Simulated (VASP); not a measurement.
A 71-atom supercell of ZnO (wurtzite) holds O vacancy in charge state +1. It is relaxed twice, with the total moment held at 1 and at 3 μB. Method: PBE GGA, VASP's PBE PAW potentials (set 64) (plane waves; VASP). Numerical set-up: PREC = Normal, LREAL = Auto, ISYM = 0, NELECT = 641.0, EDIFF = 1E-5, 400 eV cut-off, 1×1×1 Γ-centred mesh, Gaussian smearing of 0.050 eV, potentials Zn O.

The cell is charged, with a uniform compensating background. The supercell is sampled at Γ alone, which is coarse: total energies, pressure and levels can be off, energies of defects by several tenths of an eV.

Which spin state lies lower, and by how much?

The state with 1 μB lies lower, by 1.82 eV. This is not a splitting within the vacancy's own level: reaching 3 μB takes an electron out of the valence band, and PBE makes the band gap of ZnO much too small. Even at 1 μB the odd electron is spread thinly over the cell instead of being held at the vacancy.

The cell is a supercell with a defect, built from ZnO (wurtzite).
